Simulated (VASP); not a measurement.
VASP ran on this input.

INCAR:
```
SYSTEM = SnTe
PREC = Accurate
ENCUT = 400
EDIFF = 1E-6
NELM = 100
ALGO = Normal
LREAL = .FALSE.
LASPH = .TRUE.
ISMEAR = 0
SIGMA = 0.05
GGA = PE
LMAXMIX = 4
LWAVE = .FALSE.
LCHARG = .FALSE.
ISIF = 2
```

File POSCAR:
```
SnTe
1
    0.0000000000     3.1600000000     3.1600000000
    3.1600000000     0.0000000000     3.1600000000
    3.1600000000     3.1600000000     0.0000000000
Sn Te
1 1
Direct
  0.0000000000   0.0000000000   0.0000000000
  0.5000000000   0.5000000000   0.5000000000
```

**KPOINTS**
```
Automatic mesh
0
Monkhorst-Pack
6 5 3
0 0 0
```

POTCAR, in this order: Sn_d Te (PBE.64 set). Program: vasp_std.

The run wrote:

**standard output**
```
 POSCAR found type information on POSCAR SnTe
 POSCAR found :  2 types and       2 ions
 Reading from existing POTCAR
 Reading from existing POTCAR
 LDA part: xc-table for (Slater+PW92), standard interpolation

 -----------------------------------------------------------------------------
|                                                                             |
|           W    W    AA    RRRRR   N    N  II  N    N   GGGG   !!!           |
|           W    W   A  A   R    R  NN   N  II  NN   N  G    G  !!!           |
|           W    W  A    A  R    R  N N  N  II  N N  N  G       !!!           |
|           W WW W  AAAAAA  RRRRR   N  N N  II  N  N N  G  GGG   !            |
|           WW  WW  A    A  R   R   N   NN  II  N   NN  G    G                |
|           W    W  A    A  R    R  N    N  II  N    N   GGGG   !!!           |
|                                                                             |
|     Your reciprocal lattice and k-lattice belong to different lattice       |
|     classes:                                                                |
|                                                                             |
|        The reciprocal lattice is body-centered cubic,                       |
|        whereas your k-lattice is triclinic.                                 |
|                                                                             |
|     Results are often still useful ...                                      |
|                                                                             |
 -----------------------------------------------------------------------------

 POSCAR, INCAR and KPOINTS ok, starting setup
 WAVECAR not read
 entering main loop
       N       E                     dE             d eps       ncg     rms          rms(c)
DAV:   1     0.112854791332E+03    0.11285E+03   -0.85199E+03  1266   0.137E+03
DAV:   2     0.191324440715E+01   -0.11094E+03   -0.10916E+03  1332   0.329E+02
DAV:   3    -0.735688835822E+01   -0.92701E+01   -0.92216E+01  1620   0.928E+01
DAV:   4    -0.758558570638E+01   -0.22870E+00   -0.22865E+00  1424   0.161E+01
DAV:   5    -0.759554788484E+01   -0.99622E-02   -0.99621E-02  1834   0.306E+00    0.471E+00
DAV:   6    -0.754018225736E+01    0.55366E-01   -0.13895E-01  1562   0.287E+00    0.293E+00
DAV:   7    -0.754142091863E+01   -0.12387E-02   -0.54657E-02  1532   0.134E+00    0.792E-01
DAV:   8    -0.754165042298E+01   -0.22950E-03   -0.75023E-03  1488   0.815E-01    0.178E-01
DAV:   9    -0.754176798661E+01   -0.11756E-03   -0.54888E-04  1540   0.259E-01    0.321E-02
DAV:  10    -0.754177700955E+01   -0.90229E-05   -0.70690E-05  1416   0.799E-02    0.178E-02
DAV:  11    -0.754178384048E+01   -0.68309E-05   -0.37046E-05  1416   0.534E-02    0.230E-02
DAV:  12    -0.754178335050E+01    0.48998E-06   -0.26914E-06  1524   0.123E-02
   1 F= -.75417834E+01 E0= -.75417834E+01  d E =-.735113E-17
```

OUTCAR:
```
------------------------ aborting loop because EDIFF is reached ----------------------------------------
  FORCE on cell =-STRESS in cart. coord.  units (eV):
  Direction    XX          YY          ZZ          XY          YZ          ZX
  --------------------------------------------------------------------------------------
  Total        0.7055285      0.7055285      0.7055285     -0.0000000      0.0000000     -0.0000000
  in kB       17.9115811     17.9115811     17.9115811     -0.0000000      0.0000000     -0.0000000
  external PRESSURE =      17.9115811 kB  Pullay stress =       0.0000000 kB
  volume of cell :       63.11
      direct lattice vectors                 reciprocal lattice vectors
     0.000000000  3.160000000  3.160000000    -0.158227848  0.158227848  0.158227848
     3.160000000  0.000000000  3.160000000     0.158227848 -0.158227848  0.158227848
     3.160000000  3.160000000  0.000000000     0.158227848  0.158227848 -0.158227848
 POSITION                                       TOTAL-FORCE (eV/Angst)
 -----------------------------------------------------------------------------------
      0.00000      0.00000      0.00000         0.000000     -0.000000      0.000000
      3.16000      3.16000      3.16000        -0.000000      0.000000     -0.000000
 -----------------------------------------------------------------------------------
    total drift:                               -0.000000      0.000000      0.000000
  FREE ENERGIE OF THE ION-ELECTRON SYSTEM (eV)
  ---------------------------------------------------
  free  energy   TOTEN  =        -7.5417833505 eV

  energy  without entropy=       -7.5417833505  energy(sigma->0) =       -7.54178335
```
(Selected blocks of OUTCAR.)

### Question
From input and log, find the fault in this run and mend it.

### Answer
The cause: the mesh has unequal divisions along equivalent axes and breaks the lattice's symmetry. The run ends without an error. Against the sound run, the energy per atom (σ→0) goes up by 0.004 eV/atom; the pressure goes up by 0.05 GPa; the band gap, read off the mesh's k-points without spin–orbit coupling, rises by 0.54 eV, because the uneven mesh misses L, where the sound run has its band edges. The bands themselves hardly change. To mend it, correct KPOINTS.
File KPOINTS:
```
Automatic mesh
0
Gamma
6 6 6
0 0 0
```
The mended run (PBE GGA, plane waves, VASP's PBE PAW potentials (set 64)) converges, and its OSZICAR ends with
```
   1 F= -.75492994E+01 E0= -.75489832E+01  d E =-.632414E-03
```

The compound is SnTe in the rock salt structure, which distorts at low temperature. The cell was not relaxed at this level.
